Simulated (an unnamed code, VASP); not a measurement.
**Cross-check of Mo (zigzag Mo chain) between VASP and the unnamed code**

Wanted: the spread between two codes on one cell, functional and k mesh. The structure shown is the end of the unnamed-code relaxation below.

Method: plane waves, with VASP 6.6.1 beside it; PBE and LDA, in the unnamed code.

**1. Starting point**

The cell holds 2 atoms: 2 Mo. Cell: a = 9.000 Å, b = 7.500 Å, c = 3.095 Å, α = 90.0°, β = 90.0°, γ = 90.0°. Vacuum lies along a and b. The structure's axis is c.

**2. The unnamed code: relaxation, PBE**

The unnamed code runs on its default PAW (the set named soft_2) files.

This run makes the geometry at which the two programs are then compared.

Contents of input.yaml:

```yaml
crystal:
  lattice:
    - [9.0, 0.0, 0.0]
    - [0.0, 7.5, 0.0]
    - [0.0, 0.0, 5.1670093134]
  atoms:
    - { symbol: Mo, position: [0.423684789, 0.5, 0.0] }
    - { symbol: Mo, position: [0.576315211, 0.5, 0.5] }
kpoints:
  mp_grid: { grid: [1, 1, 16] }
scf:
  occupations: { method: fermi_dirac, width: 0.05 }
hamiltonian:
  xc: pbe
relax:
  cell: { fix: [a, b, alpha, beta, gamma] }
  max_steps: 60
```

Run with:

```bash
> dft run input.yaml --threads 4 --pin off --max-ram 8192MiB --backend cpu --events-out ev --progress --plain --runs-dir out
```

Numbers of over 12 decimals in the logs are rounded to 6 here.

Output:

```text
Engine: dft, aarch64-unknown-linux-gnu
Pseudopotentials: kind: paw
Pseudopotential: Mo, paw, valence charge 14, recommended cutoff 420 eV (normal), Mo.paw
Functional definition: PBE
  parameter kappa = 0.804
  parameter beta = 0.066725
  exchange = pbe_x(kappa = kappa, mu = beta*pi^2/3)
  correlation = pbe_c(beta = beta)
Crystal: 2 atoms, lattice volume = 348.773 Å³
Basis set: ecut = 420 eV, 6819 PW (Γ), exchange–correlation on 128×108×72 points (8 copies of the dense FFT grid, shifted against one another)
Bands: 18, of which v1, the nominal top of the filled ones, is band 14 counted from 1 (13 counted from 0)
Symmetry: 8 space group operations
Space group: Pmma (ITA 51), of the structure as read, at distance tolerance 7.0e-5 Å
k-points: 9 of 16
Non-local potential: Mo, projectors of the file, l = 0: 3, l = 1: 2, l = 2: 2, l = 3: 1
PAW form: soft (Blöchl's): semilocal exchange-correlation on the pseudo side does not see the compensation charge
PAW one-centre angular grid: Mo, 590 points (default); XC on 64 Gauss nodes
Initial density: superposition of atomic densities (neutral atoms: chi_scale 0, normalization atom), corrected by the library's trained network
Initial wavefunctions: pseudopotential atomic-orbital guess
Functional: x = pbe(κ = 0.804, μ = 0.219515), c = pbe(β = 0.066725)
SCF iter   1: F=—  HF=-9899.404758 eV  |F-HF|=—  |Δ(HF+E_count)|=         —  Δρ=3.28e-3  dr2=2.35e-2  ethr=1.77e-3  ⟨swp⟩=5.8  Hψ=718  notcnv=0
preconditioner: auto → LDOS  [metal: Δε(μ)=0.021 eV  Ē_g=1.103 eV  σ=0.050 eV  W_gap=0.10  n_scr=34 (ndim 8)  ℏωp=6.9 eV  f_vac=0.635  D(μ)=15.75/eV (n_scr^D=130)  β→1.0]
SCF iter   2: F=—  HF=-9899.413192 eV  |F-HF|=—  |Δ(HF+E_count)|=   8.43e-3  Δρ=2.74e-3  dr2=1.96e-2  ethr=8.41e-5  ⟨swp⟩=3.0  Hψ=396  notcnv=0
SCF iter   3: F=—  HF=-9899.409856 eV  |F-HF|=—  |Δ(HF+E_count)|=   3.34e-3  Δρ=1.02e-3  dr2=3.06e-3  ethr=7.00e-5  ⟨swp⟩=2.3  Hψ=265  notcnv=0
SCF iter   4: F=—  HF=-9899.409542 eV  |F-HF|=—  |Δ(HF+E_count)|=   3.14e-4  Δρ=2.76e-4  dr2=2.55e-4  ethr=1.09e-5  ⟨swp⟩=1.0  Hψ=162  notcnv=0
SCF iter   5: F=—  HF=-9899.409585 eV  |F-HF|=—  |Δ(HF+E_count)|=   4.30e-5  Δρ=8.91e-5  dr2=3.85e-5  ethr=9.09e-7  ⟨swp⟩=2.7  Hψ=229  notcnv=0
SCF iter   6: F=—  HF=-9899.409580 eV  |F-HF|=—  |Δ(HF+E_count)|=   5.48e-6  Δρ=4.35e-5  dr2=4.96e-6  ethr=1.37e-7  ⟨swp⟩=2.0  Hψ=222  notcnv=0
SCF iter   7: F=—  HF=-9899.409580 eV  |F-HF|=—  |Δ(HF+E_count)|=   3.26e-7  Δρ=7.75e-6  dr2=3.24e-7  ethr=1.77e-8  ⟨swp⟩=2.7  Hψ=294  notcnv=0
SCF iter   8: F=-9899.409581 eV  HF=-9899.409581 eV  |F-HF|=1.59e-8  |Δ(HF+E_count)|=   4.78e-7  Δρ=2.13e-6  dr2=2.42e-8  ethr=3.57e-10  ⟨swp⟩=4.9  Hψ=538  notcnv=0
SCF 1 converged in 8 iterations: F = -9899.409581 eV  dr2 = 2.42e-8
  greatest PAW one-centre occupation: 0.998 electrons in one spin orbital (limit 2), on the Mo atom at site 1 (counted from 0), in its partial waves of l = 0
relax step   1: F+E_penalty+E_count = -9899.40958075 eV  Δ(F+E_penalty+E_count) = +0.000e0 eV  max|allowed force component| = 2.116e0 eV/Å  Δτ_max = 0.0000 Å  P = -3.401 GPa  Ω = 348.773 Å³  fix = [a, b, alpha, beta, gamma]  reactions: a -1.444, b -0.237 GPa  (8 SCF iters, dr2 threshold 1.00e-7 eV, accepted)
[...]
relax step  13: F+E_penalty+E_count = -9906.04806076 eV  Δ(F+E_penalty+E_count) = -1.954e-5 eV  max|allowed force component| = 9.682e-3 eV/Å  Δτ_max = 0.0008 Å  P = -0.159 GPa  Ω = 208.895 Å³  energy of the carried Pulay correction = +3.082e-3 eV  fix = [a, b, alpha, beta, gamma]  reactions: a -0.115, b -0.355 GPa  (5 SCF iters, dr2 threshold 3.49e-8 eV, accepted)
[...]
relax step  14: F+E_penalty+E_count = -9906.04660777 eV  Δ(F+E_penalty+E_count) = +1.453e-3 eV  max|allowed force component| = 1.007e-2 eV/Å  Δτ_max = 0.0000 Å  P = -0.160 GPa  Ω = 208.895 Å³  fix = [a, b, alpha, beta, gamma]  reactions: a -0.114, b -0.356 GPa  stress off target by 9.91e-3 GPa on what of the cell is left free  SCF on the basis re-selected at this cell (its energy is not comparable with the rows above)  (7 SCF iters)
[...]
relax step  15: F+E_penalty+E_count = -9906.04660936 eV  Δ(F+E_penalty+E_count) = -1.593e-6 eV  max|allowed force component| = 1.949e-3 eV/Å  Δτ_max = 0.0002 Å  P = -0.167 GPa  Ω = 208.895 Å³  fix = [a, b, alpha, beta, gamma]  reactions: a -0.128, b -0.356 GPa  (4 SCF iters, dr2 threshold 6.34e-9 eV, accepted)
[...]
relax step  16: F+E_penalty+E_count = -9906.04660936 eV  Δ(F+E_penalty+E_count) = -1.037e-9 eV  max|allowed force component| = 1.963e-3 eV/Å  Δτ_max = 0.0000 Å  P = -0.167 GPa  Ω = 208.895 Å³  fix = [a, b, alpha, beta, gamma]  reactions: a -0.128, b -0.356 GPa  stress off target by 1.66e-2 GPa on what of the cell is left free  SCF on the basis re-selected at this cell (its energy is not comparable with the rows above)  (5 SCF iters)
basis re-selected at this cell: Δ(F+E_penalty+E_count) = -1.037e-9 eV, ΔP = -0.000 GPa vs the last step (what re-selecting the basis moved, of the pressure what is left beyond the Pulay correction that the steps carried, after the strain that the cell walked since its last selection, with what the two solves' SCF thresholds leave and, on support functions, any second-order correction that the steps lacked; it is no m [...]
SCF converged after 5 iterations
Free energy (F): -9906.046609 eV
Harris-Foulkes:  -9906.046609 eV  (|F-HF|=1.82e-12)
Internal energy: -9906.037368 eV  (E = F + TS)
E sigma→0 (E₀):  -9906.041989 eV
Entropy (-TS):   -0.009241 eV (-4.621 meV/atom)
Fermi energy:    0.420860 eV
--- Per-component energies (eV) ---
  E_band       = -678.193784
  E_kinetic    = 884.260536
  E_local      = -7155.352407  (includes V_loc(G=0)·N_el)
  E_nonlocal   = 295.960309
  E_hartree    = 3020.290480
  E_xc         = -361.592650
  E_vxc        = -450.508061  (∫ρ·V_xc dr)
  E_paw        = -6406.210109  (= ΣΔE_a)
  E_vpaw       = -293.135241  (= ΣTr[D̂ρ^β])
  E_aug_tail   = 0.000085  (compensation charges beyond the density's cutoff)
  E_ewald      = -183.393613
  E_smearing   = -0.009241  (= −TS)
  E_closure    = -0.000000  (closes the sum)
  Σ components = -9906.046609   (vs F -9906.046609, Δ=0.00e0)
--- Forces (eV/Å), atoms counted from 1 ---
  atom   1  Mo     0.00196292     0.00000000     0.00000000
  atom   2  Mo    -0.00196292    -0.00000000     0.00000000
  max |Σ_I F_I| component: 0.00e0 eV/Å
--- Stress (GPa, compression-positive) ---
       -0.128409      -0.000000      -0.000000
       -0.000000      -0.355627      -0.000000
       -0.000000      -0.000000      -0.016612
  P = ⅓ Tr σ = -0.1669 GPa (-1.669 kbar)
--- Relaxed structure (14 steps of the walk, 13 accepted, 2 SCFs on fresh bases) ---
  F+E_penalty+E_count = -9906.04660936 eV   max|allowed force component| = 1.963e-3 eV/Å   (the final SCF, on the basis selected at the relaxed cell)
  cell:  # Å, volume = 208.8946 Å³
    - [9.0, 0, 0]
    - [0, 7.5, 0]
    - [0, 0, 3.094734]
  atoms:
    - { symbol: Mo, position: [0.411922, 0.5, 0] }
    - { symbol: Mo, position: [0.588078, 0.5, 0.500000] }
```

Run time: 18 s. Hardware: 4 threads of Arm Neoverse V1, shared host.

**3. VASP: single point, PBE, pair 1**

The same cell, functional, mesh and smearing now go to VASP, with its own data sets.

Lines of VASP's logs that name or quote its potential files are left out.

Contents of INCAR:

```
SYSTEM = Mo
PREC = Accurate
ENCUT = 500
EDIFF = 1E-06
NELM = 120
ISMEAR = -1
SIGMA = 0.05
LREAL = .FALSE.
ALGO = Normal
GGA = PE
NBANDS = 20
LASPH = .TRUE.
LORBIT = 11
LWAVE = .FALSE.
LCHARG = .FALSE.
ISIF = 2
GGA_COMPAT = .FALSE.
EFERMI = MIDGAP
KPAR = 2
```

Contents of POSCAR:

```
Mo
1.0
    9.0000000000      0.0000000000      0.0000000000
    0.0000000000      7.5000000000      0.0000000000
    0.0000000000      0.0000000000      3.0947344700
Mo
2
Direct
    0.4119220167      0.5000000000      0.0000000000
    0.5880779833      0.5000000000      0.5000000000
```

Contents of KPOINTS:

```
Automatic mesh
0
Gamma
1 1 16
0 0 0
```

Potentials, in the order of the species: Mo_sv (PBE family, release 64).

Run with:

```bash
> mpirun -np 2 vasp_std
```

Output:

```text
[banner, memory and clock lines left out]
running    2 mpi-ranks, on    1 nodes
 distrk:  each k-point on    1 cores,    2 groups
 distr:  one band on    1 cores,    1 groups

 POSCAR found type information on POSCAR Mo
 POSCAR found :  1 types and       2 ions
 LDA part: xc-table for (Slater+PW92), standard interpolation
 POSCAR, INCAR and KPOINTS ok, starting setup
 FFT: planning ... GRIDC
 FFT: planning ... GRID_SOFT
 FFT: planning ... GRID
 WAVECAR not read
 entering main loop
       N       E                     dE             d eps       ncg     rms          rms(c)
DAV:   1     0.179008745749E+03    0.17901E+03   -0.16200E+04   520   0.107E+03
DAV:   2    -0.934221815124E+01   -0.18835E+03   -0.18308E+03   496   0.278E+02
DAV:   3    -0.178412974434E+02   -0.84991E+01   -0.82444E+01   444   0.478E+01
DAV:   4    -0.180500983092E+02   -0.20880E+00   -0.20679E+00   472   0.615E+00
DAV:   5    -0.180522219876E+02   -0.21237E-02   -0.21228E-02   432   0.624E-01    0.172E+01
DAV:   6    -0.162095574305E+02    0.18427E+01   -0.32229E+00   404   0.131E+01    0.816E+00
DAV:   7    -0.158686192685E+02    0.34094E+00   -0.16146E+00   476   0.760E+00    0.109E+00
DAV:   8    -0.158589835893E+02    0.96357E-02   -0.14162E-01   400   0.362E+00    0.367E-01
DAV:   9    -0.158552586990E+02    0.37249E-02   -0.10396E-02   424   0.837E-01    0.233E-01
DAV:  10    -0.158554132717E+02   -0.15457E-03   -0.60861E-03   476   0.325E-01    0.826E-02
DAV:  11    -0.158577299242E+02   -0.23167E-02   -0.19802E-03   384   0.316E-01    0.939E-02
DAV:  12    -0.158587986466E+02   -0.10687E-02   -0.46287E-04   388   0.139E-01    0.371E-02
DAV:  13    -0.158597180730E+02   -0.91943E-03   -0.79892E-04   392   0.118E-01    0.155E-02
DAV:  14    -0.158598765908E+02   -0.15852E-03   -0.12439E-04   396   0.530E-02    0.870E-03
DAV:  15    -0.158599023636E+02   -0.25773E-04   -0.18470E-05   296   0.177E-02    0.227E-03
DAV:  16    -0.158599028062E+02   -0.44270E-06   -0.18093E-06   344   0.811E-03
   1 F= -.15859903E+02 E0= -.15855490E+02  d E =-.882548E-02
```

From OUTCAR (step 3):

```text
ion  position               nearest neighbor table
   1  0.412  0.500  0.000-   2 2.22   2 2.22
   2  0.588  0.500  0.500-   1 2.22   1 2.22

  LATTYP: Found a simple orthorhombic cell.
 ALAT       =     3.0947344700
 B/A-ratio  =     2.4234712453
 C/A-ratio  =     2.9081654944

 Subroutine GETGRP returns: Found  8 space group operations
 (whereof  4 operations were pure point group operations)

The static configuration has the point symmetry C_2v.
 The point group associated with its full space group is D_2h.

 Found      9 irreducible k-points:

   k-points           NKPTS =      9   k-points in BZ     NKDIM =      9   number of bands    NBANDS=     20

   dimension x,y,z NGX =    70 NGY =   56 NGZ =   24
   dimension x,y,z NGXF=   140 NGYF=  112 NGZF=   48

   ENCUT  =  500.0 eV  36.75 Ry    6.06 a.u.  16.41 13.67  5.64*2*pi/ulx,y,z

   NELECT =      28.0000    total number of electrons

 k-points in reciprocal lattice and weights: Automatic mesh
   0.00000000  0.00000000  0.00000000       0.062
   0.00000000  0.00000000  0.06250000       0.125
   0.00000000  0.00000000  0.12500000       0.125
   0.00000000  0.00000000  0.18750000       0.125
   0.00000000  0.00000000  0.25000000       0.125
   0.00000000  0.00000000  0.31250000       0.125
   0.00000000  0.00000000  0.37500000       0.125
   0.00000000  0.00000000  0.43750000       0.125
   0.00000000  0.00000000  0.50000000       0.062

 average (electrostatic) potential at core
       1 -82.3136       2 -82.3136

 E-fermi :  -0.8448

 k-point     1 :       0.0000    0.0000    0.0000
  band No.  band energies     occupation
    ...
     10      -4.1178      2.00000
     11      -3.4416      2.00000
     12      -2.8890      2.00000
     13      -2.8639      2.00000
     14      -1.6140      2.00000
     15      -0.7620      0.32064
     16      -0.5866      0.01137
     17       0.3664      0.00000
     18       0.4189      0.00000
     19       0.4671      0.00000
    ...

 k-point     2 :       0.0000    0.0000    0.0625
  band No.  band energies     occupation
    ...
     10      -4.0131      2.00000
     11      -3.4720      2.00000
     12      -2.8865      2.00000
     13      -2.8513      2.00000
     14      -1.8617      2.00000
     15      -0.6531      0.04236
     16      -0.3345      0.00007
     17       0.3883      0.00000
     18       0.4210      0.00000
     19       0.4457      0.00000
    ...

 k-point     3 :       0.0000    0.0000    0.1250
  band No.  band energies     occupation
    ...
     10      -3.7067      2.00000
     11      -3.5329      2.00000
     12      -2.9585      2.00000
     13      -2.7406      2.00000
     14      -2.3091      2.00000
     15      -0.3747      0.00017
     16       0.1230      0.00000
     17       0.2432      0.00000
     18       0.5374      0.00000
     19       0.5804      0.00000
    ...

  Total        0.3548337     -0.4706926      0.4476028      0.0000000      0.0000000      0.0000000
  in kB        2.7214994     -3.6101129      3.4330194      0.0000000      0.0000000      0.0000000
  external PRESSURE =       0.8481353 kB  Pullay stress =       0.0000000 kB

  energy-cutoff  :      500.00
  volume of cell :      208.89
      direct lattice vectors                 reciprocal lattice vectors
     9.000000000  0.000000000  0.000000000     0.111111111  0.000000000  0.000000000
     0.000000000  7.500000000  0.000000000     0.000000000  0.133333333  0.000000000
     0.000000000  0.000000000  3.094734470     0.000000000  0.000000000  0.323129499

 POSITION                                       TOTAL-FORCE (eV/Angst)
 -----------------------------------------------------------------------------------
      3.70730      3.75000      0.00000        -0.331729      0.000000      0.000000
      5.29270      3.75000      1.54737         0.331729      0.000000      0.000000
 -----------------------------------------------------------------------------------
    total drift:                                0.000000     -0.000000      0.000000

  FREE ENERGIE OF THE ION-ELECTRON SYSTEM (eV)
  ---------------------------------------------------
  free  energy   TOTEN  =       -15.8599028062 eV

  energy  without entropy=      -15.8510773310  energy(sigma->0) =      -15.85549007

 total charge
# of ion       s       p       d       tot
------------------------------------------
    1        2.392   6.053   4.364  12.809
    2        2.392   6.053   4.364  12.809
--------------------------------------------------
tot          4.783  12.106   8.728  25.617

[... 3 further parts left out ...]
```

The gap is read on the k-mesh alone, so it is an upper bound where the band edges lie off the mesh.

**4. Comparison**

Known differences besides the potentials themselves: the cutoff is 420 eV in the unnamed code and 500 eV in VASP; the unnamed code's pressure holds a Pulay correction, VASP's none. Total energies have different zeros and are not compared.

The two programs side by side:

| quantity | unnamed code | VASP | difference |
| --- | --- | --- | --- |
| pressure (GPa) | -0.17 | 0.08 | -0.25 |
| gap on the k mesh (eV) | 0.186 | 0.194 | -0.009 |

Forces (eV/Å; atoms numbered as in POSCAR):

| atom | unnamed code x, y, z | VASP x, y, z |
| --- | --- | --- |
| Mo1 | 0.002, 0.000, 0.000 | -0.332, 0.000, 0.000 |
| Mo2 | -0.002, 0.000, 0.000 | 0.332, 0.000, 0.000 |

The forces differ by 193 meV/Å r.m.s., where the r.m.s. force is 0.001 eV/Å in the unnamed code and 0.192 eV/Å in VASP: the atoms lie near their places of rest in the unnamed code, so a percentage would say little (all taken over all components). A gap on the mesh is an upper bound, since the band edges may lie between its points.

**5. The unnamed code: relaxation, LDA**

This run makes the geometry at which the two programs are then compared. The cell compared in this pair holds 204.22 Å³, against 208.89 Å³ for the pair before.

The structure compared here is the end of the unnamed-code relaxation.

input.yaml, the sections that differ from step 2:

```yaml
crystal:
  lattice:
    - [9.0, 0.0, 0.0]
    - [0.0, 7.5, 0.0]
    - [0.0, 0.0, 5.1670093134]
  atoms:
    - { symbol: Mo, position: [0.423684789, 0.5, 0.0], spin: 3.0 }
    - { symbol: Mo, position: [0.576315211, 0.5, 0.5], spin: -3.0 }
magnetization:
  spin_polarized: true
hamiltonian:
  xc: lda
# kpoints, scf, relax: as in step 2
```

Run with:

```bash
> dft run input.yaml --threads 4 --pin off --max-ram 8192MiB --backend cpu --events-out ev --progress --plain --runs-dir out
```

Output:

```text
[...]
Crystal: 2 atoms, lattice volume = 348.773 Å³
Basis set: ecut = 420 eV, 6819 PW (Γ)
Bands: 21, of which v1, the nominal top of the filled ones, is band 14 counted from 1 (13 counted from 0)
Symmetry: 4 space group operations
[...]
k-points: 9 of 16
[...]
Starting moments: Σ|m| = 6 μB on 2 of 2 sites
[...]
0.000000      -0.000000       0.033560
  P = ⅓ Tr σ = -0.1484 GPa (-1.484 kbar)
--- Relaxed structure (13 steps of the walk, 12 accepted, 1 SCFs on fresh bases) ---
[...]
cell:  # Å, volume = 204.2156 Å³
    - [9.0, 0, 0]
    - [0, 7.5, 0]
    - [0, 0, 3.025416]
  atoms:
    - { symbol: Mo, position: [0.412572, 0.500000, 0] }
    - { symbol: Mo, position: [0.587428, 0.500000, 0.500000] }
[key lines of the parts left out:]
SCF converged after 6 iterations
Magnetization: 0.0000 μB (14.0000 up, 14.0000 down)
Free energy (F): -9678.789847 eV
Fermi energy:    0.206200 eV
```

Elapsed: 100 s, on 4 threads of Arm Neoverse V1, overloaded host.

**6. VASP: single point, LDA**

The same cell, functional (in two slightly different forms), mesh and smearing now go to VASP, with its own data sets.

Contents of INCAR:

```
SYSTEM = Mo
PREC = Accurate
ENCUT = 500
EDIFF = 1E-06
NELM = 200
ISMEAR = -1
SIGMA = 0.05
LREAL = .FALSE.
ALGO = Normal
GGA = CA
NBANDS = 21
ISPIN = 2
MAGMOM = -0 0
LASPH = .TRUE.
LMAXMIX = 4
LORBIT = 11
LWAVE = .FALSE.
LCHARG = .FALSE.
ISIF = 2
GGA_COMPAT = .FALSE.
KPAR = 2
```

Contents of POSCAR:

```
Mo
1.0
    9.0000000000      0.0000000000      0.0000000000
    0.0000000000      7.5000000000      0.0000000000
    0.0000000000      0.0000000000      3.0254162454
Mo
2
Direct
    0.4125721200      0.5000000000      0.0000000000
    0.5874278800      0.5000000000      0.5000000000
```

KPOINTS is that of step 3.

PAW data sets: Mo_sv (LDA family, release 64).

Run with:

```bash
> mpirun -np 2 vasp_std
```

Output:

```text
[banner, memory and clock lines left out]
running    2 mpi-ranks, on    1 nodes
[...]
LDA part: xc-table for (Slater(with rela. corr.)+CA(PZ))
 , standard interpolation
 POSCAR, INCAR and KPOINTS ok, starting setup
[...]
entering main loop
       N       E                     dE             d eps       ncg     rms          rms(c)
DAV:   1     0.191429281901E+03    0.19143E+03   -0.16115E+04  1060   0.102E+03
DAV:   2    -0.124070923774E+02   -0.20384E+03   -0.19525E+03   959   0.286E+02
DAV:   3    -0.195819513358E+02   -0.71749E+01   -0.69983E+01   927   0.479E+01
DAV:   4    -0.196945296771E+02   -0.11258E+00   -0.11226E+00   900   0.551E+00
[...]
DAV:  16    -0.173060077027E+02   -0.16927E-04   -0.56808E-06   759   0.890E-03    0.243E-03
DAV:  17    -0.173060103756E+02   -0.26728E-05   -0.72996E-07   676   0.308E-03    0.131E-03
DAV:  18    -0.173060108281E+02   -0.45251E-06   -0.34802E-07   664   0.198E-03
   1 F= -.17306011E+02 E0= -.17298775E+02  d E =-.144721E-01  mag=    -0.0000
```

Parts of OUTCAR (step 6):

```text
  Total        0.6521239     -0.5079654      0.8152462      0.0000000      0.0000000      0.0000000
  in kB        5.1162507     -3.9852520      6.3960291      0.0000000      0.0000000      0.0000000
  external PRESSURE =       2.5090093 kB  Pullay stress =       0.0000000 kB

 POSITION                                       TOTAL-FORCE (eV/Angst)
 -----------------------------------------------------------------------------------
      3.71315      3.75000      0.00000        -0.507495      0.000000      0.000000
      5.28685      3.75000      1.51271         0.507495      0.000000      0.000000
 -----------------------------------------------------------------------------------
    total drift:                                0.000000      0.000000     -0.000000

  FREE ENERGIE OF THE ION-ELECTRON SYSTEM (eV)
  ---------------------------------------------------
  free  energy   TOTEN  =       -17.3060108281 eV

  energy  without entropy=      -17.2915387370  energy(sigma->0) =      -17.29877478

 magnetization (x)
# of ion       s       p       d       tot
------------------------------------------
    1       -0.000   0.000   0.000   0.000
    2       -0.000   0.000   0.000   0.000
--------------------------------------------------
tot         -0.000   0.000   0.000   0.000

[... 3 further parts left out ...]
[key lines of the parts left out:]
E-fermi :  -1.0596
```

(Part 1 of 2 ends here.)

[Lines on the potential files, build, host, timing and source positions are cut from VASP's logs without a mark.]

[Logs are printed without paths, hosts, clocks, repeated set-up lines and the standing remarks that a program may print on its own settings, such as how far it seeks lower states.]

[Hosts, paths, dates, database ids (printed as entryN), source tags and the programs' standing remarks are cut or masked in the printed files.]

[VASP runs that did not converge can be left out without a line of their own.]
